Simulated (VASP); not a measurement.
VASP runs on Li2Se (antifluorite) share one base input (PBE GGA, plane waves, VASP's PBE PAW potentials (set 64)) and change the settings named in each case.

File KPOINTS:
```
K-points
0
G
  6 6 6
```

### POSCAR
```
Li2Se
1
    0.0000000000     2.9181230000     2.9395480000
    3.0217800000     0.0000000000     2.9395480000
    3.0217800000     2.9181230000     0.0000000000
Li Se
2 1
Direct
  0.2500000000   0.2500000000   0.2500000000
  0.7500000000   0.7500000000   0.7500000000
 -0.0161240000   0.0161240000   0.0161240000
```

### INCAR
```
ALGO = Normal
EDIFF = 1E-6
ENCUT = 520
GGA = PE
ISIF = 2
ISMEAR = 0
LASPH = .TRUE.
LCHARG = .FALSE.
LMAXMIX = 4
LREAL = .FALSE.
LWAVE = .FALSE.
NELM = 100
PREC = Accurate
SIGMA = 0.05
SYSTEM = Li2Se
```

POTCAR, in this order: Li_sv Se (PBE.64 set). Program: vasp_std.

| change | E(σ→0) (eV/atom) | pressure (GPa) | largest force (eV/Å) | plane waves |
|---|---|---|---|---|
| base run | -3.6988 | 1.76 | 0.374 | 1412 |
| PREC = Low | -3.6993 | 1.72 | 0.370 | 1412 |
| PREC = Normal | -3.6989 | 1.75 | 0.374 | 1412 |
| PREC = Single | -3.6991 | 1.75 | 0.371 | 1412 |
| ADDGRID = .TRUE. | -3.6988 | 1.76 | 0.374 | 1412 |
| LASPH = .FALSE. | -3.6988 | 1.76 | 0.374 | 1412 |
| LREAL = Auto | -3.6987 | 1.75 | 0.372 | 1412 |

The compound is Li2Se in a distorted antifluorite structure: the cubic cell is strained to an orthorhombic one, and the Se atom is displaced from its ideal site. The cell was not relaxed at this level.
